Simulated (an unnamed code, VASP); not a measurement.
# Cross-check of TiO2 between VASP and the unnamed code

Aim: how closely do two programs agree when they are given the same cell, functional and k mesh? The cell is taken from a series of runs on this material, whose earlier steps may have relaxed, scaled, displaced or heated it; both programs get it as it stands.

Main program and level: unnamed code; plane waves, with VASP 6.6.1 beside it; PBE.

### Step 1. Starting point

The cell holds 3 atoms: 1 Ti and 2 O. Its edges and angles: a = 2.882 Å, b = 2.817 Å, c = 28.700 Å, α = 90.0°, β = 90.0°, γ = 120.8°. Vacuum lies along c.

### Step 2. The unnamed code: zone-centre phonons, PBE, pair 1

The unnamed code runs on its PAW soft_1 files.

Second derivatives magnify differences that forces hide, and they need a tight electronic threshold.

The input, input.yaml:

```yaml
crystal:
  lattice:
    - [2.8816503617, 0.0, 0.0]
    - [-1.4408251808, 2.4207149455, 0.0]
    - [0.0, 0.0, 28.7]
  atoms:
    - { symbol: Ti, position: [0.3327486664, 0.6654973327, 0.3484320557] }
    - { symbol: O, position: [0.6669590001, 0.3339180003, 0.3878943932] }
    - { symbol: O, position: [0.6669590001, 0.3339180003, 0.3089697183] }
  periodic: [true, true, false]
kpoints:
  mp_grid: { grid: [12, 12, 1] }
hamiltonian:
  xc: pbe
  pseudopotentials: { kind: paw, paw: { folder: soft_1 } }
scf:
  occupations: { method: fixed }
output:
  eigenvalues: true
phonons:
  method: dfpt
```

On the command line:

```
$ dft run input.yaml --threads 4 --pin off --max-ram 16384MiB --backend cpu --events-out ev --progress --plain --runs-dir out
```

Numbers of over 12 decimals in the logs are rounded to 6 here.

Output:

```text
Warning: crystal.symmetry: narrowed to the stabiliser of the run's FFT grids — unitary ops 4 → 2. A phonons.method: dfpt run fills in the rows of the dynamical matrix that it does not solve by its symmetry operations, which is exact only for operations that map its FFT grids onto themselves: filled in by any other, the frequencies could depend on the order in which like atoms are typed, or, by more than the grids' own error, on where the crystal sits among the grids' points. Excluded: 2 operations. The run can therefore solve more perturbations, solve them on more k-points, or both, and cost more. [rest of the remark cut]
Engine: dft, aarch64-unknown-linux-gnu
Pseudopotentials: kind: paw
Pseudopotential: Ti, paw, valence charge 12, recommended cutoff 420 eV (normal), soft_1/Ti.paw
Pseudopotential: O, paw, valence charge 6, recommended cutoff 420 eV (normal), soft_1/O.paw
Functional definition: PBE
  parameter kappa = 0.804
  parameter beta = 0.066725
  exchange = pbe_x(kappa = kappa, mu = beta*pi^2/3)
  correlation = pbe_c(beta = beta)
Crystal: 3 atoms, lattice volume = 200.201 Å³
Basis set: ecut = 420 eV, 3935 PW (Γ), exchange–correlation on 40×40×384 points (8 copies of the dense FFT grid, shifted against one another)
Bands: 16, of which v1, the nominal top of the filled ones, is band 12 counted from 1 (11 counted from 0)
Symmetry: 4 space group operations
k-points: 43 of 144 (irreducible under 2 space group operations, time reversal used)
Non-local potential: Ti, projectors of the file, l = 0: 3, l = 1: 2, l = 2: 3, l = 3: 1
Non-local potential: O, projectors of the file, l = 0: 2, l = 1: 2, l = 2: 1
PAW form: soft (Blöchl's): semilocal exchange-correlation on the pseudo side does not see the compensation charge
PAW one-centre angular grid: Ti, 590 points (default); XC on 64 Gauss nodes
PAW one-centre angular grid: O, 110 points (default); XC on 64 Gauss nodes
Initial density: superposition of atomic densities (neutral atoms: chi_scale 0, normalization atom)
Initial wavefunctions: pseudopotential atomic-orbital guess
Functional: x = pbe(κ = 0.804, μ = 0.219515), c = pbe(β = 0.066725)
SCF iter   1: F=—  HF=-3640.931321 eV  |F-HF|=—  |Δ(HF+E_count)|=         —  Δρ=9.18e-2  dr2=1.87e1  ethr=3.10e-3  ⟨swp⟩=7.3  Hψ=4400  notcnv=0  defer=59
preconditioner: auto → none  [insulator: Δε(μ)=4.578 eV  Ē_g=12.754 eV  n_scr=16 (ndim 8)  ℏωp=10.5 eV  f_vac=0.796  ε∞_Penn≈1.7]
SCF iter   2: F=—  HF=-3651.197336 eV  |F-HF|=—  |Δ(HF+E_count)|=    1.03e1  Δρ=2.70e-1  dr2=1.89e2  ethr=3.10e-3  ⟨swp⟩=6.6  Hψ=3251  notcnv=0  defer=71  recentre
SCF iter   3: F=—  HF=-3638.428312 eV  |F-HF|=—  |Δ(HF+E_count)|=    1.28e1  Δρ=5.57e-2  dr2=7.76e0  ethr=3.10e-3  ⟨swp⟩=5.4  Hψ=2838  notcnv=0  defer=51
SCF iter   4: F=—  HF=-3637.099808 eV  |F-HF|=—  |Δ(HF+E_count)|=    1.33e0  Δρ=1.99e-2  dr2=9.37e-1  ethr=3.10e-3  ⟨swp⟩=3.6  Hψ=2018  notcnv=0  defer=57
SCF iter   5: F=—  HF=-3637.045717 eV  |F-HF|=—  |Δ(HF+E_count)|=   5.41e-2  Δρ=1.63e-2  dr2=6.78e-1  ethr=3.10e-3  ⟨swp⟩=3.4  Hψ=1682  notcnv=0  defer=48
SCF iter   6: F=—  HF=-3636.985445 eV  |F-HF|=—  |Δ(HF+E_count)|=   6.03e-2  Δρ=1.15e-2  dr2=3.68e-1  ethr=2.83e-3  ⟨swp⟩=2.9  Hψ=1416  notcnv=0  defer=54
SCF iter   7: F=—  HF=-3636.944312 eV  |F-HF|=—  |Δ(HF+E_count)|=   4.11e-2  Δρ=6.99e-3  dr2=1.34e-1  ethr=1.53e-3  ⟨swp⟩=2.2  Hψ=957  notcnv=0  defer=52
SCF iter   8: F=—  HF=-3636.931442 eV  |F-HF|=—  |Δ(HF+E_count)|=   1.29e-2  Δρ=9.02e-4  dr2=1.79e-3  ethr=5.58e-4  ⟨swp⟩=2.5  Hψ=1266  notcnv=0  defer=53
SCF iter   9: F=—  HF=-3636.931884 eV  |F-HF|=—  |Δ(HF+E_count)|=   4.42e-4  Δρ=9.31e-4  dr2=2.56e-3  ethr=7.44e-6  ⟨swp⟩=4.3  Hψ=1708  notcnv=0  defer=86
SCF iter  10: F=—  HF=-3636.931532 eV  |F-HF|=—  |Δ(HF+E_count)|=   3.52e-4  Δρ=3.48e-4  dr2=2.05e-4  ethr=7.44e-6  ⟨swp⟩=2.3  Hψ=1006  notcnv=0  defer=86
SCF iter  11: F=—  HF=-3636.931487 eV  |F-HF|=—  |Δ(HF+E_count)|=   4.49e-5  Δρ=9.56e-5  dr2=1.88e-5  ethr=8.56e-7  ⟨swp⟩=3.0  Hψ=1414  notcnv=0  defer=82
SCF iter  12: F=—  HF=-3636.931482 eV  |F-HF|=—  |Δ(HF+E_count)|=   5.11e-6  Δρ=1.14e-5  dr2=1.58e-7  ethr=7.84e-8  ⟨swp⟩=3.1  Hψ=1359  notcnv=0  defer=84
SCF iter  13: F=—  HF=-3636.931561 eV  |F-HF|=—  |Δ(HF+E_count)|=   7.97e-5  Δρ=2.45e-6  dr2=4.54e-9  ethr=6.58e-10  ⟨swp⟩=3.9  Hψ=1650  notcnv=0  defer=77
SCF iter  14: F=—  HF=-3636.931561 eV  |F-HF|=—  |Δ(HF+E_count)|=   5.98e-9  Δρ=1.22e-6  dr2=4.63e-9  ethr=1.89e-11  ⟨swp⟩=3.7  Hψ=1586  notcnv=0  defer=76
SCF iter  15: F=—  HF=-3636.931561 eV  |F-HF|=—  |Δ(HF+E_count)|=  7.65e-10  Δρ=2.56e-7  dr2=1.13e-10  ethr=1.89e-11  ⟨swp⟩=2.6  Hψ=1027  notcnv=0  defer=76
SCF iter  16: F=-3636.931561 eV  HF=-3636.931561 eV  |F-HF|=3.64e-12  |Δ(HF+E_count)|=  2.05e-11  Δρ=7.58e-8  dr2=5.13e-12  ethr=1.00e-12  ⟨swp⟩=16.3  Hψ=6433  notcnv=0
SCF 1 converged in 16 iterations: F = -3636.931561 eV  dr2 = 5.13e-12
  greatest PAW one-centre occupation: 0.999 electrons in one spin orbital (limit 2), on the Ti atom at site 0 (counted from 0), in its partial waves of l = 0
DFPT response loops at Γ: preconditioner auto → none (the input reference at scf.mixing.eps_inf says where Resta's filter doesn't serve); β = 0.50; Broyden in place of MSR1
SCF converged after 16 iterations
Free energy (F): -3636.931561 eV
Harris-Foulkes:  -3636.931561 eV  (|F-HF|=3.64e-12)
Internal energy: -3636.931561 eV  (E = F + TS)
E sigma→0 (E₀):  -3636.931561 eV
Fermi energy:    -8.651238 eV
--- Per-component energies (eV) ---
  E_band       = -613.447541
  E_kinetic    = 616.948051
  E_local      = -47205.656388  (includes V_loc(G=0)·N_el)
  E_nonlocal   = 162.775956
  E_hartree    = 23199.317234
  E_xc         = -260.256072
  E_vxc        = -329.354472  (∫ρ·V_xc dr)
  E_paw        = -1365.137889  (= ΣΔE_a)
  E_vpaw       = -256.796514  (= ΣTr[D̂ρ^β])
  E_aug_tail   = 0.001447  (compensation charges beyond the density's cutoff)
  E_ewald      = 21215.076101
  E_smearing   = -0.000000  (= −TS)
  E_closure    = -0.000000  (closes the sum)
  Σ components = -3636.931561   (vs F -3636.931561, Δ=0.00e0)
--- Band table (eV; the first three rows and the last of 43) ---
  k-point 0: bands = [... 8 lower, -11.3163, -10.1524, -10.0729, -8.9274, -5.4005, -4.3389, -4.2365, -4.1260]
  k-point 1: bands = [... 8 lower, -11.4721, -10.2758, -10.2745, -8.8174, -5.6182, -4.3649, -4.1980, -4.0974]
  k-point 2: bands = [... 8 lower, -11.2148, -10.7024, -10.5811, -8.6940, -6.1444, -4.4247, -4.2450, -3.9112]
  k-point 42: bands = [... 8 lower, -11.5736, -10.8042, -10.5336, -8.9137, -7.3201, -4.9139, -3.7461, -3.5797]
--- Phonons (Γ-DFPT): 9 representative perturbations + reference, on 43 of 144 k-points (Σ response iterations 45) ---
  ASR residual: 5.135e-5 → 0.000e0 eV/Å²; symmetrization residual: 5.032e-6 eV/Å²
  The last average, over the group as it would stand without the narrowing to the FFT grids, took up to 2.612e-6 eV/Å² of the zone centre's force constants
  ASR residual per site (eV/Å²): 1.71e-5 5.13e-5 4.47e-5
  Γ frequencies (cm⁻¹): -276.38 -264.72 0.00 0.00 0.00 425.19 428.73 631.23 721.68
  non-analytic LO–TO correction: not included (Born effective charges unavailable; polar crystals: no LO–TO splitting at Γ)
```

The job ended after 68 s (4 threads of Arm Neoverse N1, shared host; peak memory 0.83 GiB).

(Part 1 of 3 ends here.)

[Lines on the potential files, build, host, timing and source positions are cut from VASP's logs without a mark.]

[Logs are printed without paths, hosts, clocks, repeated set-up lines and the standing remarks that a program may print on its own settings, such as how far it seeks lower states.]

[Hosts, paths, dates, database ids (printed as entryN), source tags and the programs' standing remarks are cut or masked in the printed files.]

[VASP runs that did not converge can be left out without a line of their own.]
